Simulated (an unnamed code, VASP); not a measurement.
# Cross-check of InGaP2 between VASP and the unnamed code, part 2 of 2

One calculation is typed for both programs; each brings its own data sets. How far apart do they land? Of the first pair: The structure shown is the start of the unnamed-code relaxation below; VASP solves that cell, so the two are compared at the walk's first step.

VASP 6.6.1 and the unnamed code.

So far: The structure; the unnamed code: relaxation, LDA.

### 3. VASP: single point, LDA, start cell, pair 1

Level of this step: LDA; plane waves and PAW (Ga_d, P, In_d) (VASP).

The same cell, functional (in two slightly different forms), mesh and smearing now go to VASP, with its own data sets.

Lines of VASP's logs that name or quote its potential files are left out.

Input file INCAR:

```
SYSTEM = InGaP2
PREC = Accurate
ENCUT = 400
EDIFF = 1E-06
NELM = 120
ISMEAR = -1
SIGMA = 0.02
LREAL = .FALSE.
ALGO = Normal
GGA = PW92
NBANDS = 89
LORBIT = 11
LWAVE = .FALSE.
LCHARG = .FALSE.
ISIF = 2
LASPH = .TRUE.
GGA_COMPAT = .FALSE.
EFERMI = MIDGAP
KPAR = 4
```

Input file POSCAR:

```
InGaP2
1.0
    4.1443530000      0.0000000000      0.0000000000
    0.0000000000      4.1443530000      0.0000000000
    0.0000000000      0.0000000000     21.7199000000
Ga P In
4 8 4
Direct
    0.0000000000      0.0000000000      0.0000000000
    0.5000000000      0.5000000000      0.1150776477
    0.0000000000      0.0000000000      0.2301552954
    0.5000000000      0.5000000000      0.3452329431
    0.5000000000      0.0000000000      0.0575388008
    0.0000000000      0.5000000000      0.1726164485
    0.5000000000      0.0000000000      0.2876940962
    0.0000000000      0.5000000000      0.4027717439
    0.5000000000      0.0000000000      0.5277717669
    0.0000000000      0.5000000000      0.6626941192
    0.5000000000      0.0000000000      0.7976164715
    0.0000000000      0.5000000000      0.9325388238
    0.0000000000      0.0000000000      0.4603105907
    0.5000000000      0.5000000000      0.5952329431
    0.0000000000      0.0000000000      0.7301552954
    0.5000000000      0.5000000000      0.8650776477
```

Input file KPOINTS:

```
Automatic mesh
0
Gamma
6 6 2
0 0 0
```

PAW data sets: Ga_d, P and In_d (LDA family, release 64).

Command:

```bash
> mpirun -np 4 vasp_std
```

Numbers of over 12 decimals in the logs are rounded to 6 here.

The program printed:

```text
[banner, memory and clock lines left out]
running    4 mpi-ranks, on    1 nodes
 distrk:  each k-point on    1 cores,    4 groups
 distr:  one band on    1 cores,    1 groups

 POSCAR found type information on POSCAR GaP In
 POSCAR found :  3 types and      16 ions
|                                                                             |
|               ----> ADVICE to this user running VASP <----                  |
|                                                                             |
|     You enforced a specific xc type in the INCAR file but a different       |
|     [... a line on the potential file left out ...]
|     I HOPE YOU KNOW WHAT YOU ARE DOING!                                     |
|                                                                             |

 LDA part: xc-table for (Slater(with rela. corr.)+PW92), standard interpolation
 POSCAR, INCAR and KPOINTS ok, starting setup
 FFT: planning ... GRIDC
 FFT: planning ... GRID_SOFT
 FFT: planning ... GRID
 WAVECAR not read
 entering main loop
       N       E                     dE             d eps       ncg     rms          rms(c)
DAV:   1     0.143858502151E+04    0.14386E+04   -0.53167E+04  6064   0.181E+03
DAV:   2     0.211764380973E+03   -0.12268E+04   -0.11789E+04  5952   0.538E+02
DAV:   3    -0.560215180854E+02   -0.26779E+03   -0.25327E+03  6473   0.220E+02
DAV:   4    -0.809868871943E+02   -0.24965E+02   -0.24491E+02  7308   0.643E+01
DAV:   5    -0.821367102794E+02   -0.11498E+01   -0.11416E+01  8184   0.148E+01    0.159E+01
DAV:   6    -0.795523893791E+02    0.25843E+01   -0.49901E+00  8111   0.161E+01    0.809E+00
DAV:   7    -0.792723432335E+02    0.28005E+00   -0.24378E+00  8272   0.497E+00    0.271E+00
DAV:   8    -0.792293974627E+02    0.42946E-01   -0.35010E-01  7702   0.381E+00    0.143E+00
DAV:   9    -0.792317097562E+02   -0.23123E-02   -0.32689E-02  7456   0.955E-01    0.964E-01
DAV:  10    -0.792292989402E+02    0.24108E-02   -0.85358E-03  7936   0.817E-01    0.490E-01
DAV:  11    -0.792290191261E+02    0.27981E-03   -0.44554E-03  8632   0.545E-01    0.132E-01
DAV:  12    -0.792290053647E+02    0.13761E-04   -0.87154E-04  7592   0.278E-01    0.103E-01
DAV:  13    -0.792290089434E+02   -0.35787E-05   -0.21478E-04  8376   0.988E-02    0.244E-02
DAV:  14    -0.792290082429E+02    0.70046E-06   -0.57301E-05  7136   0.336E-02    0.938E-03
DAV:  15    -0.792290081399E+02    0.10303E-06   -0.28905E-06  4640   0.292E-02
   1 F= -.79229008E+02 E0= -.79229007E+02  d E =-.142602E-05
```

Parts of OUTCAR (step 3):

```text
ion  position               nearest neighbor table
   1  0.000  0.000  0.000-   5 2.42   5 2.42  12 2.54  12 2.54
   2  0.500  0.500  0.115-   6 2.42   6 2.42   5 2.42   5 2.42
   3  0.000  0.000  0.230-   7 2.42   7 2.42   6 2.42   6 2.42
   4  0.500  0.500  0.345-   8 2.42   8 2.42   7 2.42   7 2.42
   5  0.500  0.000  0.058-   1 2.42   1 2.42   2 2.42   2 2.42
   6  0.000  0.500  0.173-   2 2.42   2 2.42   3 2.42   3 2.42
   7  0.500  0.000  0.288-   3 2.42   3 2.42   4 2.42   4 2.42
   8  0.000  0.500  0.403-   4 2.42   4 2.42  13 2.42  13 2.42
   9  0.500  0.000  0.528-  14 2.54  14 2.54  13 2.54  13 2.54
  10  0.000  0.500  0.663-  14 2.54  14 2.54  15 2.54  15 2.54
  11  0.500  0.000  0.798-  15 2.54  15 2.54  16 2.54  16 2.54
  12  0.000  0.500  0.933-  16 2.54  16 2.54   1 2.54   1 2.54
  13  0.000  0.000  0.460-   8 2.42   8 2.42   9 2.54   9 2.54
  14  0.500  0.500  0.595-  10 2.54  10 2.54   9 2.54   9 2.54
  15  0.000  0.000  0.730-  11 2.54  11 2.54  10 2.54  10 2.54
  16  0.500  0.500  0.865-  12 2.54  12 2.54  11 2.54  11 2.54

  LATTYP: Found a simple tetragonal cell.
 ALAT       =     4.1443530000
 C/A-ratio  =     5.2408421773

 Subroutine GETGRP returns: Found  4 space group operations
 (whereof  4 operations were pure point group operations)

The static configuration has the point symmetry C_2v.

 Found     32 irreducible k-points:

   k-points           NKPTS =     32   k-points in BZ     NKDIM =     32   number of bands    NBANDS=     89

   dimension x,y,z NGX =    28 NGY =   28 NGZ =  144
   dimension x,y,z NGXF=    56 NGYF=   56 NGZF=  288

   ENCUT  =  400.0 eV  29.40 Ry    5.42 a.u.   6.76  6.76 35.42*2*pi/ulx,y,z

   NELECT =     144.0000    total number of electrons

 k-points in reciprocal lattice and weights: Automatic mesh
   0.00000000  0.00000000  0.00000000       0.014
   0.16666667  0.00000000  0.00000000       0.028
   0.00000000  0.16666667  0.00000000       0.028
   0.33333333  0.00000000  0.00000000       0.028
   0.00000000  0.33333333  0.00000000       0.028
   0.50000000  0.00000000  0.00000000       0.014
   0.00000000  0.50000000  0.00000000       0.014
   0.16666667  0.16666667  0.00000000       0.056
   0.33333333  0.16666667  0.00000000       0.056
[...]
-0.33333333  0.50000000  0.50000000       0.028
   0.50000000  0.50000000  0.50000000       0.014

 average (electrostatic) potential at core
       1 -66.5684       2 -66.7288       3 -66.7364       4 -66.7541       5 -84.8074
       6 -84.7901       7 -84.7862       8 -84.7391       9 -84.3317      10 -84.3442
      11 -84.3473      12 -84.3969      13 -95.7794      14 -95.5708      15 -95.5696
      16 -95.5480

 E-fermi :   4.8972

 k-point     1 :       0.0000    0.0000    0.0000
  band No.  band energies     occupation
    ...
     68       3.9292      2.00000
     69       3.9437      2.00000
     70       4.5215      2.00000
     71       4.5331      2.00000
     72       4.7172      1.99975
     73       5.0909      0.00012
     74       5.1669      0.00000
     75       5.3357      0.00000
     76       5.7789      0.00000
     77       5.9480      0.00000
    ...

 k-point     2 :       0.1667    0.0000    0.0000
  band No.  band energies     occupation
    ...
     68       3.9197      2.00000
     69       4.1459      2.00000
     70       4.2044      2.00000
     71       4.2201      2.00000
     72       4.4176      2.00000
     73       5.5926      0.00000
     74       5.9926      0.00000
     75       6.2719      0.00000
     76       6.3270      0.00000
     77       6.5368      0.00000
    ...

 k-point     3 :       0.0000    0.1667    0.0000
  band No.  band energies     occupation
    ...
     68       3.9373      2.00000
     69       4.1350      2.00000
     70       4.2035      2.00000
     71       4.2290      2.00000
     72       4.4327      2.00000
     73       5.5829      0.00000
     74       5.9168      0.00000
     75       6.1575      0.00000
     76       6.2807      0.00000
     77       6.5169      0.00000
    ...

  Total      -12.3414317    -10.6676268     -2.8422566      0.0000000      0.0000000      0.0000000
  in kB      -53.0035340    -45.8149371    -12.2068206      0.0000000      0.0000000      0.0000000
  external PRESSURE =     -37.0084306 kB  Pullay stress =       0.0000000 kB

  energy-cutoff  :      400.00
  volume of cell :      373.05
      direct lattice vectors                 reciprocal lattice vectors
     4.144353000  0.000000000  0.000000000     0.241292187  0.000000000  0.000000000
     0.000000000  4.144353000  0.000000000     0.000000000  0.241292187  0.000000000
     0.000000000  0.000000000 21.719900000     0.000000000  0.000000000  0.046040728

 POSITION                                       TOTAL-FORCE (eV/Angst)
 -----------------------------------------------------------------------------------
      0.00000      0.00000      0.00000         0.000000      0.000000     -1.105311
      2.07218      2.07218      2.49948         0.000000      0.000000      0.005084
      0.00000      0.00000      4.99895         0.000000      0.000000      0.003531
      2.07218      2.07218      7.49843         0.000000      0.000000     -0.114305
      2.07218      0.00000      1.24974         0.000000      0.000000     -0.063956
      0.00000      2.07218      3.74921         0.000000      0.000000     -0.006139
      2.07218      0.00000      6.24869         0.000000      0.000000      0.009599
      0.00000      2.07218      8.74816         0.000000      0.000000     -1.307149
      2.07218      0.00000     11.46315         0.000000      0.000000      0.104267
      0.00000      2.07218     14.39365         0.000000      0.000000      0.001453
      2.07218      0.00000     17.32415         0.000000      0.000000     -0.002851
      0.00000      2.07218     20.25465         0.000000      0.000000      1.054303
      0.00000      0.00000      9.99790         0.000000      0.000000      1.339710
      2.07218      2.07218     12.92840         0.000000      0.000000     -0.009900
      0.00000      0.00000     15.85890         0.000000      0.000000     -0.002689
      2.07218      2.07218     18.78940         0.000000      0.000000      0.094353
 -----------------------------------------------------------------------------------
    total drift:                                0.000000      0.000000     -0.000660

  FREE ENERGIE OF THE ION-ELECTRON SYSTEM (eV)
  ---------------------------------------------------
  free  energy   TOTEN  =       -79.2290081399 eV

  energy  without entropy=      -79.2290067139  energy(sigma->0) =      -79.22900743

 total charge
# of ion       s       p       d       tot
------------------------------------------
    1        0.879   0.715   9.985  11.579
    2        0.877   0.773   9.997  11.648
    3        0.877   0.775   9.997  11.648
    4        0.878   0.772   9.999  11.649
    5        1.035   1.460   0.000   2.496
    6        1.034   1.466   0.000   2.500
    7        1.034   1.467   0.000   2.501
    8        1.032   1.515   0.000   2.547
    9        1.035   1.488   0.000   2.522
   10        1.035   1.483   0.000   2.519
   11        1.036   1.482   0.000   2.518
   12        1.039   1.441   0.000   2.481
   13        0.853   0.867   9.907  11.626
   14        0.845   0.785   9.896  11.526
   15        0.845   0.784   9.896  11.525
   16        0.845   0.786   9.895  11.526
--------------------------------------------------
tot         15.181  18.058  79.572 112.811

[... 3 further parts left out ...]
```

The run ends at a pressure of -3.70 GPa, with forces up to 1.3 eV/Å.

### 4. Side by side

Known differences besides the potentials themselves: the cutoff is 420 eV in the unnamed code and 400 eV in VASP; VASP's log shows a relativistic correction to its local exchange, the unnamed code's none. Total energies have different zeros and are not compared.

Forces on 8 of the 16 atoms, those with the largest forces and the largest differences (eV/Å; atoms numbered as in POSCAR):

| atom | unnamed code x, y, z | VASP x, y, z |
| --- | --- | --- |
| Ga1 | 0.000, 0.000, -1.101 | 0.000, 0.000, -1.105 |
| Ga4 | 0.000, 0.000, -0.113 | 0.000, 0.000, -0.114 |
| P5 | 0.000, 0.000, -0.066 | 0.000, 0.000, -0.064 |
| P8 | 0.000, 0.000, -1.312 | 0.000, 0.000, -1.307 |
| P9 | 0.000, 0.000, 0.104 | 0.000, 0.000, 0.104 |
| P12 | 0.000, 0.000, 1.054 | 0.000, 0.000, 1.054 |
| In13 | 0.000, 0.000, 1.341 | 0.000, 0.000, 1.340 |
| In16 | 0.000, 0.000, 0.094 | 0.000, 0.000, 0.094 |

The forces differ by 1.1 meV/Å r.m.s., which is 0.3 % of the r.m.s. force of 0.350 eV/Å (both taken over all components).

### 5. The unnamed code: relaxation, LDA

This run makes the geometry at which the two programs are then compared. The cell compared in this pair holds 367.98 Å³, against 373.05 Å³ for the pair before.

The structure compared here is the end of the unnamed-code relaxation.

This is the run of step 2 again, met here at its other cell.

### 6. VASP: single point, LDA, cell relaxed in part, pair 2

The same cell, functional (in two slightly different forms), mesh and smearing now go to VASP, with its own data sets.

INCAR, as its differences from that of step 3:

```diff
@@ -2,3 +2,3 @@
 PREC = Accurate
-ENCUT = 400
+ENCUT = 500
 EDIFF = 1E-06
```

Input file POSCAR:

```
InGaP2
1.0
    4.1443528445      0.0000000000      0.0000000000
    0.0000000000      4.1443528445      0.0000000000
    0.0000000000      0.0000000000     21.4243825450
Ga P In
4 8 4
Direct
    0.0000000000      0.0000000000      0.9949631975
    0.5000000000      0.5000000000      0.1099241670
    0.0000000000      0.0000000000      0.2250752829
    0.5000000000      0.5000000000      0.3401917998
    0.5000000000      0.0000000000      0.0524277189
    0.0000000000      0.5000000000      0.1675170175
    0.5000000000      0.0000000000      0.2825884210
    0.0000000000      0.5000000000      0.3973379852
    0.5000000000      0.0000000000      0.5327313334
    0.0000000000      0.5000000000      0.6678404385
    0.5000000000      0.0000000000      0.8028113994
    0.0000000000      0.5000000000      0.9380012732
    0.0000000000      0.0000000000      0.4652271278
    0.5000000000      0.5000000000      0.6002565349
    0.0000000000      0.0000000000      0.7353567047
    0.5000000000      0.5000000000      0.8702343241
```

KPOINTS is that of step 3.

Command:

```bash
> mpirun -np 4 vasp_std
```

The program printed:

```text
[banner, memory and clock lines left out]
running    4 mpi-ranks, on    1 nodes
[...]
[... a notice as in an earlier step ...]

 LDA part: xc-table for (Slater(with rela. corr.)+PW92), standard interpolation
 POSCAR, INCAR and KPOINTS ok, starting setup
[...]
entering main loop
       N       E                     dE             d eps       ncg     rms          rms(c)
DAV:   1     0.156946968327E+04    0.15695E+04   -0.60047E+04  6121   0.208E+03
DAV:   2     0.261705212063E+03   -0.13078E+04   -0.12551E+04  5752   0.619E+02
DAV:   3    -0.495251196143E+02   -0.31123E+03   -0.29390E+03  6404   0.242E+02
DAV:   4    -0.809138422210E+02   -0.31389E+02   -0.30735E+02  7242   0.727E+01
[...]
DAV:  13    -0.795364079401E+02    0.61816E-05   -0.16276E-04  8254   0.142E-01    0.375E-02
DAV:  14    -0.795364110832E+02   -0.31432E-05   -0.57226E-05  7496   0.413E-02    0.162E-02
DAV:  15    -0.795364111135E+02   -0.30283E-07   -0.67262E-06  5654   0.296E-02
   1 F= -.79536411E+02 E0= -.79536411E+02  d E =-.517524E-06
```

OUTCAR, selected parts (step 6):

```text
  Total      -10.6885547    -10.6815654     -0.0400178      0.0000000      0.0000000      0.0000000
  in kB      -46.5380096    -46.5075780     -0.1742377      0.0000000      0.0000000      0.0000000
  external PRESSURE =     -31.0732751 kB  Pullay stress =       0.0000000 kB

 POSITION                                       TOTAL-FORCE (eV/Angst)
 -----------------------------------------------------------------------------------
      0.00000      0.00000     21.31647         0.000000      0.000000      0.002367
      2.07218      2.07218      2.35506         0.000000      0.000000      0.004458
      0.00000      0.00000      4.82210         0.000000      0.000000      0.001699
      2.07218      2.07218      7.28840         0.000000      0.000000      0.004879
      2.07218      0.00000      1.12323         0.000000      0.000000      0.011335
      0.00000      2.07218      3.58895         0.000000      0.000000     -0.003331
      2.07218      0.00000      6.05428         0.000000      0.000000      0.003570
      0.00000      2.07218      8.51272         0.000000      0.000000     -0.003117
      2.07218      0.00000     11.41344         0.000000      0.000000     -0.000029
      0.00000      2.07218     14.30807         0.000000      0.000000     -0.008356
      2.07218      0.00000     17.19974         0.000000      0.000000     -0.001449
      0.00000      2.07218     20.09610         0.000000      0.000000     -0.002383
      0.00000      0.00000      9.96720         0.000000      0.000000      0.001891
      2.07218      2.07218     12.86013         0.000000      0.000000      0.006266
      0.00000      0.00000     15.75456         0.000000      0.000000     -0.009972
      2.07218      2.07218     18.64423         0.000000      0.000000     -0.007828
 -----------------------------------------------------------------------------------
    total drift:                                0.000000      0.000000     -0.001618

  FREE ENERGIE OF THE ION-ELECTRON SYSTEM (eV)
  ---------------------------------------------------
  free  energy   TOTEN  =       -79.5364111135 eV

  energy  without entropy=      -79.5364105960  energy(sigma->0) =      -79.53641085

[... 1 part as in an earlier step ...]

[... 2 further parts left out ...]
[key lines of the parts left out:]
E-fermi :   5.0709
```

The run ends at a pressure of -3.11 GPa, with forces up to 0.011 eV/Å.

### 7. Differences

What differs besides the data sets and the points named for the pairs above, as far as they apply: the cutoff is 420 eV in the unnamed code and 500 eV in VASP; the unnamed code's pressure holds a Pulay correction, VASP's none. Total energies have different zeros and are not compared.

Compared:

| quantity | unnamed code | VASP | difference |
| --- | --- | --- | --- |
| pressure (GPa) | -3.10 | -3.11 | +0.01 |
| gap on the k mesh (eV) | 0.410 | 0.414 | -0.004 |

The largest component of a force difference here is 3 meV/Å. A gap on the mesh is an upper bound, since the band edges may lie between its points.

### 8. Summary of results

```yaml
r_m_s_force_difference_single_point_lda_start_cell_pair_1: 0.30 % of the r.m.s. force
difference_in_gap_on_the_k_mesh_single_point_lda_cell_relaxed_in_part_pair_2: -0.0045 eV
```

In words: The r.m.s. force difference is 0.30 % of the r.m.s. force (single point, LDA, start cell, pair 1), within the 3 % picked in this series as the mark of a large difference. How closely two codes agree says nothing of how well the functional describes the real material.

[Lines on the potential files, build, host, timing and source positions are cut from VASP's logs without a mark.]

[Logs are printed without paths, hosts, clocks, repeated set-up lines and the standing remarks that a program may print on its own settings, such as how far it seeks lower states.]

[Hosts, paths, dates, database ids (printed as entryN), source tags and the programs' standing remarks are cut or masked in the printed files.]

[VASP runs that did not converge can be left out without a line of their own.]
